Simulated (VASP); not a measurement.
# ZnBr2 (R-3m) in VASP: further runs

The runs below take ZnBr2 through single point, with PBE, r2SCAN.

Program: VASP 6.6.1. These are calculated values, not measurements. Logs are shortened: lines on timing, memory, paths and dates and some standing lists are left out, and cuts for length are marked.

### Step 1. The cell of the first run

The structure is trigonal, space group R-3m (No. 166). Conventional cell: a = 3.730 Å, b = 3.730 Å, c = 19.130 Å, α = 90.00°, β = 90.00°, γ = 120.00°. Around Zn (site symmetry -3m) lie 6 Br at 2.61 Å. Br (site symmetry 3m) has 3 Zn at 2.61 Å as nearest neighbours.

The cell was built by a generator and needn't be a form met in nature.

### Step 2. Single point, PBE (uniaxial_z strain +2.6%)

Input file INCAR:

```
SYSTEM = ZnBr2
ALGO = Normal
EDIFF = 1E-7
ENCUT = 520
GGA = PE
ISIF = 2
ISMEAR = -1
LASPH = .TRUE.
LCHARG = .TRUE.
LELF = .TRUE.
LREAL = .FALSE.
LVHAR = .TRUE.
LWAVE = .FALSE.
NBANDS = 20
NELM = 100
PREC = Accurate
SIGMA = 0.02
```

Input file KPOINTS:

```
k-points
0
G
  8 8 8
  0 0 0
```

Input file POSCAR:

```
ZnBr2
1.0
    1.8649416547      1.0767245664      6.3765527482
   -1.8649416547      1.0767245664      6.3765527482
    0.0000000000     -2.1534491328      6.3765527482
Zn Br
1 2
Direct
    0.0000000000      0.0000000000      0.0000000000
    0.2559763574      0.2559763574      0.2559763574
    0.7440236426      0.7440236426      0.7440236426
```

Potentials or basis: VASP PAW PBE potentials, release 64 (Zn, Br).

On the command line:

```sh
> cat potpaw_PBE.64/Zn/POTCAR potpaw_PBE.64/Br/POTCAR > POTCAR
> mpirun -np 1 vasp_std > vasp.out
```

OUTCAR:

```text
SYSTEM = ZnBr2
   EDIFF = 1E-7
   ENCUT = 520
   GGA = PE
   ISIF = 2
   ISMEAR = -1
   LASPH = .TRUE.
   LREAL = .FALSE.
   NELM = 100
   PREC = Accurate

 ion  position               nearest neighbor table
   1  0.000  0.000  0.000-   3 2.61   3 2.61   2 2.61   2 2.61   3 2.61   2 2.61
   2  0.256  0.256  0.256-   1 2.61   1 2.61   1 2.61
   3  0.744  0.744  0.744-   1 2.61   1 2.61   1 2.61

  LATTYP: Found a trigonal (rhomboedric) cell.
 ALAT       =     6.7303616632
 COS(alpha) =     0.8464380246

  Lattice vectors:

 A1 = (   1.8649416547,   1.0767245664,   6.3765527482)
 A2 = (  -1.8649416547,   1.0767245664,   6.3765527482)
 A3 = (   0.0000000000,  -2.1534491328,   6.3765527482)

Analysis of symmetry for initial positions (statically):
=====================================================================
 Subroutine PRICEL returns:
 Original cell was already a primitive cell.

 Routine SETGRP: Setting up the symmetry group for a
 trigonal (rhombohedral) supercell.

 Subroutine GETGRP returns: Found 12 space group operations
 (whereof 12 operations were pure point group operations)
 out of a pool of 12 trial point group operations.

The static configuration has the point symmetry D_3d.

Analysis of symmetry for dynamics (positions and initial velocities):
=====================================================================
 Subroutine PRICEL returns:
 Original cell was already a primitive cell.

 Routine SETGRP: Setting up the symmetry group for a
 trigonal (rhombohedral) supercell.

 Subroutine GETGRP returns: Found 12 space group operations
 (whereof 12 operations were pure point group operations)
 out of a pool of 12 trial point group operations.

The dynamic configuration has the point symmetry D_3d.

 Subroutine INISYM returns: Found 12 space group operations
 (whereof 12 operations are pure point group operations),
 and found     1 'primitive' translations

----------------------------------------------------------------------------------------

                                     Primitive cell

  volume of cell :      76.8258

  direct lattice vectors                    reciprocal lattice vectors
     1.864941655  1.076724566  6.376552748     0.268104902  0.154790437  0.052274849
    -1.864941655  1.076724566  6.376552748    -0.268104902  0.154790437  0.052274849
     0.000000000 -2.153449133  6.376552748     0.000000000 -0.309580875  0.052274849

  length of vectors
     6.730361663  6.730361663  6.730361663     0.313963339  0.313963339  0.313963339

  position of ions in fractional coordinates (direct lattice)
     0.000000000  0.000000000  0.000000000
     0.255976357  0.255976357  0.255976357
     0.744023643  0.744023643  0.744023643

  ion indices of the primitive-cell ions
   primitive index   ion index
                 1           1
                 2           2
                 3           3

----------------------------------------------------------------------------------------

 KPOINTS: k-points

Automatic generation of k-mesh.
 Grid dimensions read from file:
 generate k-points for:    8    8    8

 Generating k-lattice:

  Cartesian coordinates                     Fractional coordinates (reciprocal lattice)
     0.033513113  0.019348805  0.006534356     0.125000000  0.000000000  0.000000000
    -0.033513113  0.019348805  0.006534356     0.000000000  0.125000000  0.000000000
     0.000000000 -0.038697609  0.006534356     0.000000000  0.000000000  0.125000000

  Length of vectors
     0.039245417  0.039245417  0.039245417

  Shift w.r.t. Gamma in fractional coordinates (k-lattice)
     0.000000000  0.000000000  0.000000000

 Subroutine IBZKPT returns following result:
 ===========================================

 Found     65 irreducible k-points:

 Following reciprocal coordinates:
            Coordinates               Weight
  0.000000  0.000000  0.000000      1.000000
  0.125000  0.000000  0.000000      6.000000
  0.250000  0.000000  0.000000      6.000000
  0.375000  0.000000  0.000000      6.000000
  0.500000  0.000000  0.000000      3.000000
  0.125000  0.125000  0.000000      6.000000
[... 16 lines left out ...]
  0.250000  0.125000  0.125000      6.000000
  0.375000  0.125000  0.125000      6.000000
 [... further k-points ...]
   k-points           NKPTS =     65   k-points in BZ     NKDIM =     65   number of bands    NBANDS=     20
   number of dos      NEDOS =    301   number of ions     NIONS =      3
   total plane-waves  NPLWV = 125000
   dimension x,y,z NGX =    50 NGY =   50 NGZ =   50
   dimension x,y,z NGXF=   100 NGYF=  100 NGZF=  100
   ions per type =               1   2
   NGX,Y,Z   is equivalent  to a cutoff of  12.35, 12.35, 12.35 a.u.
   NGXF,Y,Z  is equivalent  to a cutoff of  24.70, 24.70, 24.70 a.u.
 SYSTEM =  ZnBr2
   PREC   = accura    normal or accurate (medium, high low for compatibility)
   ISTART =      0    job   : 0-new  1-cont  2-samecut
   ICHARG =      2    charge: 1-file 2-atom 10-const
   ISPIN  =      1    spin polarized calculation?
   LNONCOLLINEAR =      F non collinear calculations
   LSORBIT =      F    spin-orbit coupling
   LASPH  =      T    aspherical Exc in radial PAW
   ENCUT  =  520.0 eV  38.22 Ry    6.18 a.u.  12.51 12.51 12.51*2*pi/ulx,y,z
   NELM   =    100;   NELMIN=  2; NELMDL= -5     # of ELM steps
   EDIFF  = 0.1E-06   stopping-criterion for ELM
   LREAL  =      F    real-space projection
   EDIFFG = 0.1E-05   stopping-criterion for IOM
   NSW    =      0    number of steps for IOM
   IBRION =     -1    ionic relax: 0-MD 1-quasi-New 2-CG
   NFREE  =      0    steps in history (QN), initial steepest desc. (CG)
   ISIF   =      2    stress and relaxation
   ISYM   =      2    0-nonsym 1-usesym 2-fastsym
   POTIM  = 0.5000    time-step for ionic-motion
   TEBEG  =    0.0;   TEEND  =   0.0 temperature during run
   PSTRESS=    0.0 pullay stress
   NELECT =      26.0000    total number of electrons
   NUPDOWN=      -1.0000    fix difference up-down
   EMIN   =  10.00;   EMAX   =-10.00  energy-range for DOS
   EFERMI =   0.00;   METHOD = LEGACY
   ISMEAR =    -1;   SIGMA  =   0.02  broadening in eV -4-tet -1-fermi 0-gaus
   EFERMI_NEDOS =   21; number of points for ismear=-14 and -15
   IALGO  =     38    algorithm
   IMIX   =      4    mixing-type and parameters
     AMIX     =   0.40;   BMIX     =  1.00
     AMIX_MAG =   1.60;   BMIX_MAG =  1.00
  volume/ion in A,a.u.               =      25.61       172.82
  Fermi-wavevector in a.u.,A,eV,Ry     =   1.140854  2.155902 17.708649  1.301549
  Thomas-Fermi vector in A             =   2.277556
   LORBIT       =      0    0 simple, 1 ext, 2 COOP (PROOUT), +10 PAW based schemes
   GGA     = PE    functional components
   LHFCALC =     F    Hartree Fock is set to
   AEXX    =    0.0000 exact exchange contribution
   IVDW    =     0    specifies the selected vdW correction
   LEPSILON=     F    determine dielectric tensor
   LRPA    =     F    only Hartree local field effects (RPA)
 non-spin polarized calculation
  energy-cutoff  :      520.00
  volume of cell :       76.83
 maximum number of plane-waves:      2086
   NGX = 25   NGY = 25   NGZ = 25

 number of electron      25.9999996 magnetization

 Free energy of the ion-electron system (eV)
  ---------------------------------------------------
  ext. energy  EPLUGINS =         0.00000000
  ---------------------------------------------------
  free energy    TOTEN  =        -6.80571015 eV

  energy without entropy =       -6.80571015  energy(sigma->0) =       -6.80571015

 E-fermi :   0.6871     XC(G=0):  -8.8665

 val. band max:        0.2651328635   @ k =   0.3750   0.3750   0.2500
 cond. band min:       3.4568101033   @ k =   0.5000   0.5000   0.0000
 fundamental gap:      3.1916772398
 Fermi energy:         0.6871372451

 k-point     1 :       0.0000    0.0000    0.0000
  band No.  band energies     occupation
      1     -14.1057      2.00000
      2     -13.3144      2.00000
      3      -5.3070      2.00000
      4      -5.3070      2.00000
      5      -5.3060      2.00000
      6      -5.0116      2.00000
[... 12 lines left out ...]
     19      11.2174      0.00000
     20      11.2176      0.00000

 k-point     2 :       0.1250    0.0000    0.0000
  band No.  band energies     occupation
      1     -14.0098      2.00000
      2     -13.2770      2.00000
      3      -5.3018      2.00000
      4      -5.2896      2.00000
      5      -5.2476      2.00000
      6      -5.0255      2.00000
[... 12 lines left out ...]
     19      10.7104      0.00000
     20      11.4181      0.00000

 k-point     3 :       0.2500    0.0000    0.0000
  band No.  band energies     occupation
      1     -13.7561      2.00000
      2     -13.1918      2.00000
      3      -5.2767      2.00000
      4      -5.2599      2.00000
      5      -5.1192      2.00000
      6      -5.0764      2.00000
[... 12 lines left out ...]
     19      10.1672      0.00000
     20      11.1598      0.00000

 k-point     4 :       0.3750    0.0000    0.0000
  band No.  band energies     occupation
      1     -13.4456      2.00000
      2     -13.1346      2.00000
      3      -5.2622      2.00000
      4      -5.2530      2.00000
      5      -5.1573      2.00000
      6      -4.9978      2.00000
[... 12 lines left out ...]
     19       9.8611      0.00000
     20      11.4572      0.00000

 k-point     5 :       0.5000    0.0000    0.0000
  band No.  band energies     occupation
      1     -13.2444      2.00000
      2     -13.1732      2.00000
      3      -5.3309      2.00000
      4      -5.2563      2.00000
      5      -5.1483      2.00000
      6      -4.9377      2.00000
[... 12 lines left out ...]
     19      10.6958      0.00000
     20      11.0953      0.00000

 k-point     6 :       0.1250    0.1250    0.0000
  band No.  band energies     occupation
      1     -14.0059      2.00000
      2     -13.2823      2.00000
      3      -5.2976      2.00000
      4      -5.2895      2.00000
      5      -5.2485      2.00000
      6      -5.0256      2.00000
[... 12 lines left out ...]
     19      10.6440      0.00000
     20      11.2845      0.00000

 k-point     7 :       0.2500    0.1250    0.0000
  band No.  band energies     occupation
      1     -13.8280      2.00000
      2     -13.2239      2.00000
      3      -5.2768      2.00000
      4      -5.2692      2.00000
      5      -5.1622      2.00000
      6      -5.0457      2.00000
[... 12 lines left out ...]
     19      10.6490      0.00000
     20      10.9599      0.00000
[... 277 lines left out ...]
 k-point    20 :      -0.3750    0.3750    0.0000
  band No.  band energies     occupation
      1     -13.1855      2.00000
      2     -13.1131      2.00000
      3      -5.2220      2.00000
      4      -5.2012      2.00000
      5      -5.0747      2.00000
      6      -5.0171      2.00000
[... 12 lines left out ...]
     19      11.1380      0.00000
     20      11.7236      0.00000

 k-point    21 :       0.5000    0.5000    0.0000
  band No.  band energies     occupation
      1     -13.2806      2.00000
      2     -13.1325      2.00000
      3      -5.3611      2.00000
      4      -5.2530      2.00000
      5      -5.1132      2.00000
      6      -4.9377      2.00000
[... 12 lines left out ...]
     19      11.1160      0.00000
     20      13.2657      0.00000

 k-point    22 :       0.1250    0.1250    0.1250
  band No.  band energies     occupation
      1     -14.0931      2.00000
      2     -13.3318      2.00000
      3      -5.3068      2.00000
      4      -5.3068      2.00000
      5      -5.2941      2.00000
      6      -5.0115      2.00000
[... 12 lines left out ...]
     19      11.1882      0.00000
     20      11.2565      0.00000

 k-point    23 :       0.2500    0.1250    0.1250
  band No.  band energies     occupation
      1     -13.9903      2.00000
      2     -13.3032      2.00000
      3      -5.3078      2.00000
      4      -5.2891      2.00000
      5      -5.2298      2.00000
      6      -5.0256      2.00000
[... 12 lines left out ...]
     19      10.6656      0.00000
     20      11.3428      0.00000

 k-point    24 :       0.3750    0.1250    0.1250
  band No.  band energies     occupation
      1     -13.7331      2.00000
      2     -13.2202      2.00000
      3      -5.2898      2.00000
      4      -5.2593      2.00000
      5      -5.1094      2.00000
      6      -5.0771      2.00000
[... 12 lines left out ...]
     19       9.7651      0.00000
     20      10.8730      0.00000

 [... further k-points ...]

------------------------ aborting loop because EDIFF is reached ----------------------------------------

  FORCE on cell =-STRESS in cart. coord.  units (eV):
  Direction    XX          YY          ZZ          XY          YZ          ZX
  --------------------------------------------------------------------------------------
  -------------------------------------------------------------------------------------
  Total        1.1442807      1.1442807      0.9381558      0.0000000     -0.0000000      0.0000000
  in kB       23.8636062     23.8636062     19.5649385      0.0000000     -0.0000000      0.0000000
  external PRESSURE =      22.4307170 kB  Pullay stress =       0.0000000 kB

 VOLUME and BASIS-vectors are now :
 -----------------------------------------------------------------------------
  energy-cutoff  :      520.00
  volume of cell :       76.83
      direct lattice vectors                 reciprocal lattice vectors
     1.864941655  1.076724566  6.376552748     0.268104902  0.154790437  0.052274849
    -1.864941655  1.076724566  6.376552748    -0.268104902  0.154790437  0.052274849
     0.000000000 -2.153449133  6.376552748     0.000000000 -0.309580875  0.052274849

 POSITION                                       TOTAL-FORCE (eV/Angst)
 -----------------------------------------------------------------------------------
      0.00000      0.00000      0.00000        -0.000000     -0.000000     -0.000000
      0.00000      0.00000      4.89674         0.000000     -0.000000     -0.134328
      0.00000      0.00000     14.23292         0.000000      0.000000      0.134328
 -----------------------------------------------------------------------------------
    total drift:                                0.000000      0.000000      0.000000

  FREE ENERGIE OF THE ION-ELECTRON SYSTEM (eV)
  ---------------------------------------------------
  free  energy   TOTEN  =        -6.8057101475 eV

  energy  without entropy=       -6.8057101475  energy(sigma->0) =       -6.80571015
```

It took 3.8 min on 1 thread of Intel Xeon Platinum 8488C (Sapphire Rapids), shared host; peak memory 0.39 GiB.

Results:

* Free energy: -6.8057 eV
* Pressure: 2.2 GPa
* Largest force: 0.134 eV/Å
* Band gap on the k mesh: 3.19 eV, indirect (least direct gap 3.34 eV)

Forces in eV/Å, atoms in the order of the input:
```
Zn   0.000  0.000  0.000
Br   0.000  0.000 -0.134
Br   0.000  0.000  0.134
```

A k mesh can miss the band edges.

(Part 1 of 2 ends here.)
